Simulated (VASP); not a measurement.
## Converging a slab model of Ag(100)

How far does the level below the vacuum of Ag(100) depend on the numerical settings, and how far on the functional?

Method: PBE; plane waves and PAW (Ag), in the first sound run; inputs show where later runs differ, in VASP 6.6.1.

## Step 1: Set-up

The cell holds 7 atoms: 7 Ag. Cell: a = 2.892 Å, b = 2.892 Å, c = 30.270 Å, α = 90.0°, β = 90.0°, γ = 90.0°. Vacuum lies along c.

## Step 2: The base run

The base run sets the number that all others are held against.

File INCAR:

```
SYSTEM = Ag
PREC = Normal
ENCUT = 350
EDIFF = 1E-06
NELM = 120
ISMEAR = 1
SIGMA = 0.1
LREAL = .FALSE.
ALGO = Normal
GGA = PE
NBANDS = 47
LORBIT = 11
LWAVE = .FALSE.
LCHARG = .FALSE.
KPAR = 4
IDIPOL = 3
LDIPOL = .TRUE.
DIPOL = 0.5 0.5 0.5
LVHAR = .TRUE.
LVACPOTAV = .TRUE.
NEDOS = 1500
```

File POSCAR:

```
Ag
1.0
    2.8920667351      0.0000000000      0.0000000000
    0.0000000000      2.8920667351      0.0000000000
    0.0000000000      0.0000000000     30.2700000000
Ag
7
Direct
    0.0000000000      0.0000000000      0.2973240833
    0.5000000000      0.5000000000      0.3648827222
    0.0000000000      0.0000000000      0.4324413611
    0.5000000000      0.5000000000      0.5000000000
    0.0000000000      0.0000000000      0.5675586389
    0.5000000000      0.5000000000      0.6351172778
    0.0000000000      0.0000000000      0.7026759167
```

File KPOINTS:

```
Automatic mesh
0
Gamma
9 9 1
0 0 0
```

PAW data sets: Ag (PBE family, release 64).

Started as:

```bash
$ mpirun -np 4 vasp_std
```

The program printed:

```text
[banner, memory and clock lines left out]
running    4 mpi-ranks, on    1 nodes
 distrk:  each k-point on    1 cores,    4 groups
 distr:  one band on    1 cores,    1 groups

 POSCAR found type information on POSCAR Ag
 POSCAR found :  1 types and       7 ions
 LDA part: xc-table for (Slater+PW92), standard interpolation
 POSCAR, INCAR and KPOINTS ok, starting setup
 FFT: planning ... GRIDC
 FFT: planning ... GRID_SOFT
 FFT: planning ... GRID
 WAVECAR not read
 entering main loop
       N       E                     dE             d eps       ncg     rms          rms(c)
DAV:   1     0.408547527406E+03    0.40855E+03   -0.30212E+04  1418   0.106E+03
DAV:   2    -0.754845290355E+01   -0.41610E+03   -0.39732E+03  1570   0.272E+02
DAV:   3    -0.196212550268E+02   -0.12073E+02   -0.11875E+02  1580   0.479E+01
DAV:   4    -0.197684998135E+02   -0.14724E+00   -0.14717E+00  1633   0.540E+00
DAV:   5    -0.197712449336E+02   -0.27451E-02   -0.27449E-02  1649   0.730E-01    0.126E+01
DAV:   6    -0.182327709786E+02    0.15385E+01   -0.54202E+00  1494   0.144E+01    0.821E+00
DAV:   7    -0.181729436843E+02    0.59827E-01   -0.13623E-01  1508   0.210E+00    0.426E+00
DAV:   8    -0.181572929725E+02    0.15651E-01   -0.10305E-02  1531   0.722E-01    0.164E-01
DAV:   9    -0.181571531482E+02    0.13982E-03   -0.89090E-04  1583   0.291E-01    0.597E-02
DAV:  10    -0.181571113001E+02    0.41848E-04   -0.12047E-04  1570   0.677E-02    0.342E-02
DAV:  11    -0.181570644282E+02    0.46872E-04   -0.69632E-05  1473   0.509E-02    0.162E-02
DAV:  12    -0.181570644677E+02   -0.39435E-07   -0.67459E-05  1494   0.101E-01    0.101E-02
DAV:  13    -0.181570923389E+02   -0.27871E-04   -0.25540E-05  1466   0.511E-02    0.669E-03
DAV:  14    -0.181572235779E+02   -0.13124E-03   -0.30859E-05  1431   0.223E-02    0.337E-03
DAV:  15    -0.181572700549E+02   -0.46477E-04   -0.31033E-06  1002   0.956E-03    0.185E-03
DAV:  16    -0.181573231283E+02   -0.53073E-04   -0.43775E-06  1003   0.431E-03    0.117E-03
DAV:  17    -0.181573372679E+02   -0.14140E-04   -0.58907E-07   947   0.209E-03    0.568E-04
DAV:  18    -0.181573452012E+02   -0.79333E-05   -0.56700E-07   911   0.247E-03    0.256E-04
DAV:  19    -0.181573477920E+02   -0.25908E-05   -0.25249E-07   938   0.171E-03    0.164E-04
DAV:  20    -0.181573491425E+02   -0.13505E-05   -0.28101E-08   887   0.717E-04    0.139E-04
DAV:  21    -0.181573504760E+02   -0.13336E-05   -0.42806E-08   852   0.596E-04    0.875E-05
DAV:  22    -0.181573509544E+02   -0.47840E-06   -0.82073E-09   859   0.229E-04
|                                                                             |
|           W    W    AA    RRRRR   N    N  II  N    N   GGGG   !!!           |
|           W    W   A  A   R    R  NN   N  II  NN   N  G    G  !!!           |
|           W    W  A    A  R    R  N N  N  II  N N  N  G       !!!           |
|           W WW W  AAAAAA  RRRRR   N  N N  II  N  N N  G  GGG   !            |
|           WW  WW  A    A  R   R   N   NN  II  N   NN  G    G                |
|           W    W  A    A  R    R  N    N  II  N    N   GGGG   !!!           |
|                                                                             |
|     Did not find any points to average over, which means that no vacuum     |
|     field-free region was found. Please increase the size of  your cell     |
|     in the dimension of the dipole correction to obtain accurate            |
|     workfunction values.                                                    |
|                                                                             |

   1 F= -.18157351E+02 E0= -.18156120E+02  d E =-.369200E-02
```

It took 13 s on 4 MPI ranks of Intel Xeon 6975P-C (Granite Rapids), shared host; peak memory 0.8 GiB.

Lines that name or quote the potential files are left out of all logs, and their timing lines are given in words.

From OUTCAR (step 2):

```text
ion  position               nearest neighbor table
   1  0.000  0.000  0.297-   2 2.89   2 2.89   2 2.89   2 2.89
   2  0.500  0.500  0.365-   3 2.89   3 2.89   3 2.89   3 2.89   1 2.89   1 2.89   1 2.89   1 2.89

  LATTYP: Found a simple tetragonal cell.
 ALAT       =     2.8920667351
 C/A-ratio  =    10.4665634553

 Subroutine GETGRP returns: Found 16 space group operations
 (whereof 16 operations were pure point group operations)

The static configuration has the point symmetry D_4h.

 Found     15 irreducible k-points:

   k-points           NKPTS =     15   k-points in BZ     NKDIM =     15   number of bands    NBANDS=     47

   dimension x,y,z NGX =    14 NGY =   14 NGZ =  140
   dimension x,y,z NGXF=    28 NGYF=   28 NGZF=  280

   ENCUT  =  350.0 eV  25.72 Ry    5.07 a.u.   4.41  4.41 46.17*2*pi/ulx,y,z

   NELECT =      77.0000    total number of electrons

 k-points in reciprocal lattice and weights: Automatic mesh
   0.00000000  0.00000000  0.00000000       0.012
   0.11111111  0.00000000  0.00000000       0.049
   0.22222222  0.00000000  0.00000000       0.049
   0.33333333  0.00000000  0.00000000       0.049
   0.44444444  0.00000000  0.00000000       0.049
   0.11111111  0.11111111  0.00000000       0.049
   0.22222222  0.11111111  0.00000000       0.099
   0.33333333  0.11111111  0.00000000       0.099
   0.44444444  0.11111111  0.00000000       0.099
[...]
0.44444444  0.33333333  0.00000000       0.099
   0.44444444  0.44444444  0.00000000       0.049

 dipolmoment           0.000000      0.000000     -0.000000 electrons x Angstroem

 average (electrostatic) potential at core
       1 -77.1538       2 -77.4715       3 -77.4930       4 -77.5089       5 -77.4930
       6 -77.4715       7 -77.1538

 E-fermi :   1.6999

 k-point     1 :       0.0000    0.0000    0.0000
  band No.  band energies     occupation
    ...
     37      -1.2490      2.00000
     38      -1.1189      2.00000
     39      -1.1189      2.00000
     40      -0.7473      2.00000
     41       0.8342      2.00000
     42       2.3500     -0.00000
     43       3.1594     -0.00000
     44       5.7984      0.00000
     45       6.0344      0.00000
     46       6.6637      0.00000
    ...

 k-point     2 :       0.1111    0.0000    0.0000
  band No.  band energies     occupation
    ...
     37      -1.2821      2.00000
     38      -1.2015      2.00000
     39      -1.1251      2.00000
     40      -0.2354      2.00000
     41       1.2829      2.00000
     42       2.7811     -0.00000
     43       3.6972     -0.00000
     44       6.0199      0.00000
     45       6.2706      0.00000
     46       6.8778      0.00000
    ...

 k-point     3 :       0.2222    0.0000    0.0000
  band No.  band energies     occupation
    ...
     36      -1.2651      2.00000
     37      -1.2209      2.00000
     38      -1.1853      2.00000
     39      -0.7247      2.00000
     40       0.6377      2.00000
     41       2.2444     -0.00000
     42       3.8174      0.00000
     43       4.9711      0.00000
     44       6.6798      0.00000
     45       6.9847      0.00000
    ...

  Total        0.8082946      0.8082946      1.4210316      0.0000000      0.0000000      0.0000000
  in kB        5.1150660      5.1150660      8.9925999      0.0000000      0.0000000      0.0000000
  external PRESSURE =       6.4075773 kB  Pullay stress =       0.0000000 kB

  energy-cutoff  :      350.00
  volume of cell :      253.18
      direct lattice vectors                 reciprocal lattice vectors
     2.892066735  0.000000000  0.000000000     0.345773487  0.000000000  0.000000000
     0.000000000  2.892066735  0.000000000     0.000000000  0.345773487  0.000000000
     0.000000000  0.000000000 30.270000000     0.000000000  0.000000000  0.033036009

 POSITION                                       TOTAL-FORCE (eV/Angst)
 -----------------------------------------------------------------------------------
      0.00000      0.00000      9.00000         0.000000      0.000000     -0.088074
      1.44603      1.44603     11.04500        -0.000000      0.000000     -0.129121
      0.00000      0.00000     13.09000         0.000000      0.000000     -0.014490
      1.44603      1.44603     15.13500         0.000000      0.000000      0.000000
      0.00000      0.00000     17.18000        -0.000000      0.000000      0.014490
      1.44603      1.44603     19.22500         0.000000      0.000000      0.129121
      0.00000      0.00000     21.27000         0.000000     -0.000000      0.088074
 -----------------------------------------------------------------------------------
    total drift:                                0.000000     -0.000000      0.000000

  FREE ENERGIE OF THE ION-ELECTRON SYSTEM (eV)
  ---------------------------------------------------
  free  energy   TOTEN  =       -18.1573509544 eV

  energy  without entropy=      -18.1536589503  energy(sigma->0) =      -18.15612029

 vacuum level on the upper side and lower side of the slab         6.025         6.025

 total charge
# of ion       s       p       d       tot
------------------------------------------
    1        0.419   0.196   9.190   9.805
    2        0.415   0.293   9.159   9.868
    3        0.424   0.299   9.151   9.873
    4        0.418   0.298   9.155   9.872
    5        0.424   0.299   9.151   9.873
    6        0.415   0.293   9.159   9.868
    7        0.419   0.196   9.190   9.805
--------------------------------------------------
tot          2.932   1.874  64.157  68.963

[... 3 further parts left out ...]
```

This run has no spin polarisation. Its electron count is odd, so without a moment it is a metal by construction.

This step gave:

* electronic cycles: 22
* electrons: 77
* free energy (TOTEN): -18.16 eV
* energy at zero smearing: -18.16 eV
* Fermi energy: 1.700 eV
* labelled metallic, from the levels on this mesh: yes
* dipole moment: 0, 0, 0 e·Å
* vacuum levels: 6.025, 6.025 eV
* work functions of the upper and lower face: 4.325, 4.325 eV
* highest filled level below the vacuum: 4.325 eV

The planar average of the electrostatic potential oscillates, so the rows of the table below give means over windows of 2.05 Å about each position, cut where the curve ends. Its maxima inside the range that stand out by 2 % of the span (Å: eV): 10.1: -0.609, 12.1: -0.719, 14.2: -0.779, 16.1: -0.779, 18.2: -0.719, 20.2: -0.609. Its minima: 9.0: -14.9, 11.0: -15.2, 13.1: -15.1, 15.1: -15.2, 17.2: -15.1, 19.2: -15.2, 21.3: -14.9.

Zero at the Fermi level. The planar average of the electrostatic potential by height; means over each step:

```tsv
height (Å)	planar average of the electrostatic potential (eV)
1.02	4.33
3.07	4.33
5.12	4.32
7.17	3.33
9.22	-8.10
11.28	-8.38
13.32	-8.37
15.37	-8.40
17.42	-8.37
19.47	-8.36
21.52	-7.44
23.57	4.05
25.62	4.32
27.67	4.33
29.72	4.33
```

Density of states in the PAW spheres, an atom over height of the layer and energy from the Fermi level.

Ten even steps from '_' (0.00 states/eV) to '@' (4.31 states/eV), each cell a mean:
```
______________
______________
______________
______________
______________
______________
______________
______________
------::------
@@%%######%%@@
@@**********@@
%%++******++%%
##**********##
++**######**++
++++==++==++++
==**==++==**==
..++**++**++..
__..::--::..__
______________
______________
______________
______________
```
Columns: height of the layer (Å) from 9 to 21.3; rows upwards: energy from the Fermi level (eV) from -7.9 to 0.5.

Force by atom:

```tsv
atom	x (eV/Å)	y (eV/Å)	z (eV/Å)	size
Ag1	0.000	0.000	-0.088	0.088
Ag2	0.000	0.000	-0.129	0.129
Ag3	0.000	0.000	-0.014	0.014
Ag4	0.000	0.000	0.000	0.000
Ag5	0.000	0.000	0.014	0.014
Ag6	0.000	0.000	0.129	0.129
Ag7	0.000	0.000	0.088	0.088
```

The highest filled level lies 4.33 eV below the vacuum at the upper face.

Only the dipole across the slab is computed (IDIPOL = 3); zeros along the plane are no results.

The map of layer states is cut here 0.5 eV above the Fermi level, so it leaves out the states above that.

## Step 3: Another mesh, mesh points along a 3, k-mesh 3×3×1

The mesh decides how well the Fermi level or the band edge is found.

Edit INCAR of step 2 so:

```diff
@@ -14,3 +14,3 @@
 LCHARG = .FALSE.
-KPAR = 4
+NCORE = 4
 IDIPOL = 3
@@ -20,2 +20 @@
 LVACPOTAV = .TRUE.
-NEDOS = 1500
```

POSCAR is that of step 2.

File KPOINTS:

```
Automatic mesh
0
Gamma
3 3 1
0 0 0
```

Started as:

```bash
$ mpirun -np 4 vasp_std
```

The program printed:

```text
[banner, memory and clock lines left out]
running    4 mpi-ranks, on    1 nodes
 distrk:  each k-point on    4 cores,    1 groups
 distr:  one band on    4 cores,    1 groups

 POSCAR found type information on POSCAR Ag
 POSCAR found :  1 types and       7 ions
 LDA part: xc-table for (Slater+PW92), standard interpolation
 POSCAR, INCAR and KPOINTS ok, starting setup
 FFT: planning ... GRIDC
 FFT: planning ... GRID_SOFT
 FFT: planning ... GRID
 WAVECAR not read
 entering main loop
       N       E                     dE             d eps       ncg     rms          rms(c)
DAV:   1     0.408339227416E+03    0.40834E+03   -0.30326E+04   282   0.107E+03
DAV:   2    -0.921953714991E+01   -0.41756E+03   -0.40081E+03   326   0.271E+02
DAV:   3    -0.205374486613E+02   -0.11318E+02   -0.11206E+02   310   0.475E+01
DAV:   4    -0.206655779772E+02   -0.12813E+00   -0.12811E+00   335   0.509E+00
DAV:   5    -0.206681045313E+02   -0.25266E-02   -0.25262E-02   317   0.689E-01    0.121E+01
DAV:   6    -0.190487884337E+02    0.16193E+01   -0.56613E+00   296   0.150E+01    0.782E+00
DAV:   7    -0.189842989927E+02    0.64489E-01   -0.20666E-01   303   0.317E+00    0.410E+00
DAV:   8    -0.189882544357E+02   -0.39554E-02   -0.34347E-01   311   0.667E+00    0.807E-01
DAV:   9    -0.189623938148E+02    0.25861E-01   -0.16680E-01   318   0.429E+00    0.134E-01
DAV:  10    -0.189625698056E+02   -0.17599E-03   -0.40653E-03   310   0.343E-01    0.988E-02
DAV:  11    -0.189624377420E+02    0.13206E-03   -0.26041E-04   311   0.102E-01    0.384E-02
DAV:  12    -0.189623696427E+02    0.68099E-04   -0.63959E-05   311   0.593E-02    0.146E-02
DAV:  13    -0.189623742040E+02   -0.45612E-05   -0.29401E-05   296   0.193E-02    0.102E-02
DAV:  14    -0.189624611020E+02   -0.86898E-04   -0.36901E-05   289   0.538E-02    0.975E-03
DAV:  15    -0.189626142406E+02   -0.15314E-03   -0.25610E-05   296   0.286E-02    0.487E-03
DAV:  16    -0.189626602808E+02   -0.46040E-04   -0.29218E-06   201   0.103E-02    0.300E-03
DAV:  17    -0.189627046426E+02   -0.44362E-04   -0.32692E-06   201   0.994E-03    0.162E-03
DAV:  18    -0.189627215202E+02   -0.16878E-04   -0.12531E-06   193   0.647E-03    0.546E-04
DAV:  19    -0.189627272134E+02   -0.56932E-05   -0.41742E-07   193   0.255E-03    0.375E-04
DAV:  20    -0.189627294604E+02   -0.22470E-05   -0.14385E-07   192   0.128E-03    0.193E-04
DAV:  21    -0.189627303228E+02   -0.86244E-06   -0.10933E-08   183   0.409E-04
 [... a notice as in an earlier step ...]

   1 F= -.18962730E+02 E0= -.18959025E+02  d E =-.111163E-01
```

Run time: 3.4 s. Hardware: 4 MPI ranks; peak memory 0.43 GiB; 11 s of CPU time.

From OUTCAR (step 3):

```text
The static configuration has the point symmetry D_4h.

 Found      3 irreducible k-points:

   k-points           NKPTS =      3   k-points in BZ     NKDIM =      3   number of bands    NBANDS=     47

   NELECT =      77.0000    total number of electrons

 E-fermi :   1.7282

 k-point     1 :       0.0000    0.0000    0.0000
  band No.  band energies     occupation
    ...
     37      -1.1412      2.00000
     38      -1.0554      2.00000
     39      -1.0554      2.00000
     40      -0.6789      2.00000
     41       0.8801      2.00000
     42       2.3974     -0.00000
     43       3.2141     -0.00000
     44       5.6981      0.00000
     45       5.9716      0.00000
     46       6.5520      0.00000
    ...

 k-point     2 :       0.3333    0.0000    0.0000
  band No.  band energies     occupation
    ...
     36      -1.1895      2.00000
     37      -1.1638      2.00000
     38      -0.9811      2.00000
     39       0.2365      2.00000
     40       1.7478      0.67540
     41       3.4036     -0.00000
     42       4.8062      0.00000
     43       5.4258      0.00000
     44       5.7596      0.00000
     45       6.6680      0.00000
    ...

  Total        0.2979662      0.2979662     -1.1236160      0.0000000      0.0000000      0.0000000
  in kB        1.8855955      1.8855955     -7.1104891      0.0000000      0.0000000      0.0000000
  external PRESSURE =      -1.1130994 kB  Pullay stress =       0.0000000 kB

 POSITION                                       TOTAL-FORCE (eV/Angst)
 -----------------------------------------------------------------------------------
      0.00000      0.00000      9.00000         0.000000     -0.000000      0.141741
      1.44603      1.44603     11.04500        -0.000000      0.000000     -0.081347
      0.00000      0.00000     13.09000         0.000000     -0.000000     -0.177713
      1.44603      1.44603     15.13500         0.000000     -0.000000      0.000000
      0.00000      0.00000     17.18000         0.000000     -0.000000      0.177713
      1.44603      1.44603     19.22500        -0.000000      0.000000      0.081347
      0.00000      0.00000     21.27000         0.000000     -0.000000     -0.141741
 -----------------------------------------------------------------------------------
    total drift:                                0.000000     -0.000000      0.000000

  FREE ENERGIE OF THE ION-ELECTRON SYSTEM (eV)
  ---------------------------------------------------
  free  energy   TOTEN  =       -18.9627303228 eV

  energy  without entropy=      -18.9516140214  energy(sigma->0) =      -18.95902489

 vacuum level on the upper side and lower side of the slab         5.931         5.931

 total charge
# of ion       s       p       d       tot
------------------------------------------
    1        0.400   0.206   9.198   9.804
    2        0.424   0.299   9.142   9.865
    3        0.424   0.304   9.141   9.868
    4        0.407   0.302   9.156   9.865
    5        0.424   0.304   9.141   9.868
    6        0.424   0.299   9.142   9.865
    7        0.400   0.206   9.198   9.804
--------------------------------------------------
tot          2.903   1.921  64.116  68.941

[... 7 parts as in an earlier step ...]

[... 3 further parts left out ...]
```

Numbers from this step:

| Property | Result |
| --- | --- |
| electronic cycles | 21 |
| free energy (TOTEN) | -18.96 eV |
| energy at zero smearing | -18.96 eV |
| Fermi energy | 1.728 eV |
| vacuum levels | 5.931, 5.931 eV |
| work functions of the upper and lower face | 4.203, 4.203 eV |
| highest filled level below the vacuum | 4.203 eV |

Force by atom:

```tsv
atom	x (eV/Å)	y (eV/Å)	z (eV/Å)	size
Ag1	0.000	0.000	0.142	0.142
Ag2	0.000	0.000	-0.081	0.081
Ag3	0.000	0.000	-0.178	0.178
Ag4	0.000	0.000	0.000	0.000
Ag5	0.000	0.000	0.178	0.178
Ag6	0.000	0.000	0.081	0.081
Ag7	0.000	0.000	-0.142	0.142
```

Against the base run its depth below the vacuum changes by -0.12 eV and the energy by -114.7 meV an atom.

(Continued in part 2 of 5.)

[Lines on the potential files, build, host, timing and source positions are cut from VASP's logs without a mark.]

[Logs are printed without paths, hosts, clocks, repeated set-up lines and the standing remarks that a program may print on its own settings, such as how far it seeks lower states.]

[Hosts, paths, dates, database ids (printed as entryN), source tags and the programs' standing remarks are cut or masked in the printed files.]

[In band tables of VASP the shares of atoms and orbitals are scaled to a sum of 1 inside the atoms' spheres.]

[Runs that stopped without an error message from VASP are left out.]
